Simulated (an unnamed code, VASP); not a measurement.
# Cross-check of Os2Au (Os-Au-Os stack, (100) layers) between VASP and the unnamed code, part 2 of 2

Aim: how closely do two programs agree when they are given the same cell, functional and k mesh? The structure shown is the start of the unnamed-code relaxation below; VASP solves that cell, so the two are compared at the walk's first step.

VASP 6.6.1 and the unnamed code.

So far: The starting structure; the unnamed code: relaxation, PBE; VASP: single point, PBE, start cell.

## 3. VASP: single point, PBE, start cell (continued)

Level of this step: VASP Kohn-Sham DFT of a periodic cell, PBE, VASP PAW PBE potentials, recommended; plane waves and PAW (Os, Au) (VASP).

Numbers of over 12 decimals in the logs are rounded to 6 here.

OUTCAR, selected parts (step 3):

```text
 ion  position               nearest neighbor table
   1  0.000  0.000  0.158-   3 2.95   3 2.95   3 2.95   3 2.95
   2  0.000  0.000  0.298-   3 2.95   3 2.95   3 2.95   3 2.95
   3  0.500  0.500  0.228-   1 2.95   1 2.95   1 2.95   1 2.95   2 2.95   2 2.95   2 2.95   2 2.95

----------------------------------------------------------------------------------------

  volume of cell :     219.0577

  direct lattice vectors                    reciprocal lattice vectors
     2.574747739  0.000000000  0.000000000     0.388387563  0.000000000  0.000000000
     0.000000000  2.574747739  0.000000000     0.000000000  0.388387563  0.000000000
     0.000000000  0.000000000 33.043741987     0.000000000  0.000000000  0.030262916

 Following reciprocal coordinates:
            Coordinates               Weight
  0.000000  0.000000  0.000000      1.000000
  0.083333  0.000000  0.000000      4.000000
  0.166667  0.000000  0.000000      4.000000
  0.250000  0.000000  0.000000      4.000000
  0.333333  0.000000  0.000000      4.000000
  0.416667  0.000000  0.000000      4.000000
  0.500000  0.000000  0.000000      2.000000
  0.083333  0.083333  0.000000      4.000000
  0.166667  0.083333  0.000000      8.000000
  0.250000  0.083333  0.000000      8.000000
  0.333333  0.083333  0.000000      8.000000
  0.416667  0.083333  0.000000      8.000000
  0.500000  0.083333  0.000000      4.000000
  0.166667  0.166667  0.000000      4.000000
  0.250000  0.166667  0.000000      8.000000
  0.333333  0.166667  0.000000      8.000000
  0.416667  0.166667  0.000000      8.000000
  0.500000  0.166667  0.000000      4.000000
  0.250000  0.250000  0.000000      4.000000
  0.333333  0.250000  0.000000      8.000000
  0.416667  0.250000  0.000000      8.000000
  0.500000  0.250000  0.000000      4.000000
[...]
1     -10.2784      2.00000
      2      -8.9179      2.00000
      3      -8.9108      2.00000
      4      -8.3662      2.00000
      5      -7.3431      2.00000
      6      -6.8149      2.00000
      7      -6.4892      2.00000
      8      -6.2213      2.00000
      9      -5.4065      2.00000
     10      -5.2187      2.00000
     11      -4.7813      2.00000
     12      -4.0393      2.00000
     13      -3.5593      2.00000
     14      -3.0849      2.00132
     15      -2.8146      2.07032
     16      -2.5380      0.81022
     17      -2.4088      0.04241
     18      -0.2902     -0.00000
     19       2.7602      0.00000
     20       4.3165      0.00000

 k-point    16 :       0.3333    0.1667    0.0000
  band No.  band energies     occupation
      1      -9.7072      2.00000
      2      -9.2480      2.00000
      3      -8.5855      2.00000
      4      -7.9808      2.00000
      5      -7.3902      2.00000
      6      -6.4804      2.00000
      7      -6.4390      2.00000
      8      -5.8954      2.00000
      9      -5.2297      2.00000
     10      -4.8986      2.00000
     11      -4.8805      2.00000
     12      -3.9067      2.00000
     13      -3.0795      2.00150
     14      -2.9117      2.03236
     15      -2.4356      0.13819
     16      -2.3410     -0.06504
     17      -2.0014     -0.00056
     18       0.2795     -0.00000
     19       3.9234      0.00000
     20       4.5455      0.00000

 k-point    17 :       0.4167    0.1667    0.0000
  band No.  band energies     occupation
      1      -9.5431      2.00000
      2      -9.3274      2.00000
      3      -8.3631      2.00000
      4      -8.2291      2.00000
      5      -7.5048      2.00000
      6      -6.2727      2.00000
      7      -6.1397      2.00000
      8      -5.4949      2.00000
      9      -5.4266      2.00000
     10      -5.0391      2.00000
     11      -4.7505      2.00000
     12      -3.9034      2.00000
     13      -2.9075      2.03410
     14      -2.7154      1.96618
     15      -2.0225     -0.00095
     16      -1.1362     -0.00000
     17      -0.4075     -0.00000
     18       1.3501     -0.00000
     19       3.3305      0.00000
     20       5.0379      0.00000

 k-point    18 :       0.5000    0.1667    0.0000
  band No.  band energies     occupation
      1      -9.6527      2.00000
      2      -9.1622      2.00000
      3      -8.4092      2.00000
      4      -8.2856      2.00000
      5      -7.5661      2.00000
      6      -6.1510      2.00000
      7      -5.8623      2.00000
      8      -5.7511      2.00000
      9      -5.5998      2.00000
     10      -5.1095      2.00000
     11      -4.3650      2.00000
     12      -3.8594      2.00000
     13      -2.8794      2.04664
     14      -2.6364      1.59374
     15      -1.8926     -0.00002
     16      -0.0678     -0.00000
     17       0.6174     -0.00000
     18       1.0052     -0.00000
     19       4.0639      0.00000
     20       4.8482      0.00000

 [... further k-points ...]

------------------------ aborting loop because EDIFF is reached ----------------------------------------

 vacuum level on the upper side and lower side of the slab       (xc-potential included)        -0.012        -0.011

  FORCE on cell =-STRESS in cart. coord.  units (eV):
  Direction    XX          YY          ZZ          XY          YZ          ZX
  --------------------------------------------------------------------------------------
  augment    99.30700    99.30700   102.86541     0.00000    -0.00000     0.00000
  -------------------------------------------------------------------------------------
  Total       -0.1219868     -0.1219868     -0.0509507      0.0000000     -0.0000000     -0.0000000
  in kB       -0.8922054     -0.8922054     -0.3726512      0.0000000     -0.0000000     -0.0000000
  external PRESSURE =      -0.7190207 kB  Pullay stress =       0.0000000 kB

 VOLUME and BASIS-vectors are now :
 -----------------------------------------------------------------------------
  energy-cutoff  :      520.00
  volume of cell :      219.06
      direct lattice vectors                 reciprocal lattice vectors
     2.574747739  0.000000000  0.000000000     0.388387563  0.000000000  0.000000000
     0.000000000  2.574747739  0.000000000     0.000000000  0.388387563  0.000000000
     0.000000000  0.000000000 33.043741987     0.000000000  0.000000000  0.030262916

 POSITION                                       TOTAL-FORCE (eV/Angst)
 -----------------------------------------------------------------------------------
      0.00000      0.00000      5.22211        -0.000000     -0.000000      0.001986
      0.00000      0.00000      9.85789         0.000000     -0.000000     -0.001986
      1.28737      1.28737      7.54000         0.000000      0.000000     -0.000000
 -----------------------------------------------------------------------------------
    total drift:                               -0.000000      0.000000      0.000011

  FREE ENERGIE OF THE ION-ELECTRON SYSTEM (eV)
  ---------------------------------------------------
  free  energy   TOTEN  =       -20.7659056752 eV

  energy  without entropy=      -20.7666632283  energy(sigma->0) =      -20.76615819

 vacuum level on the upper side and lower side of the slab         3.125         3.125

[... 6 further parts left out ...]
```

The run ends at a pressure of -0.07 GPa, with forces up to 0.0020 eV/Å.

## 4. Comparison

Known differences besides the potentials themselves: the unnamed code cuts the interaction across the vacuum, VASP repeats the sheet with a dipole correction (LDIPOL); the data sets hold 51 valence electrons in the unnamed code (on its PAW soft_1 files) and 27 in VASP; the cutoff is 420 eV in the unnamed code and 520 eV in VASP. Total energies have different zeros and are not compared.

Where the cell holds vacuum, a pressure given here is an average over it and none of the material.

## 5. What came out

| Property | Result |
| --- | --- |
| r.m.s. force difference (single point, PBE, start cell) | 0.66 meV/Å |

The r.m.s. force difference is 0.66 meV/Å (single point, PBE, start cell), within the 12 meV/Å picked in this series as the mark of a large difference. The data sets hold unlike numbers of valence electrons (51 in the unnamed code and 27 in VASP), so part of the differences may come from the potentials. 1 further pair of this series is not shown here. Such differences can come from data sets, numerical settings and the points named under the comparisons, not from the functional's error against experiment.

Measured cost of the runs behind these results (PBE, Os2Au, 3 atoms, k-mesh 12×12×1), on shared hosts:

| program | run | cutoff | hardware | wall time |
| --- | --- | --- | --- | --- |
| VASP | SCF | 520 eV | 1 MPI rank of an x86-64 processor (model not recorded) | not given |
| unnamed code | cell relaxation | 420 eV | 4 threads of Arm Neoverse V2 | 16 s |

[Lines on the potential files, build, host, timing and source positions are cut from VASP's logs without a mark.]

[Logs are printed without paths, hosts, clocks, repeated set-up lines and the standing remarks that a program may print on its own settings, such as how far it seeks lower states.]

[Hosts, paths, dates, database ids (printed as entryN), source tags and the programs' standing remarks are cut or masked in the printed files.]

[VASP runs that did not converge can be left out without a line of their own.]
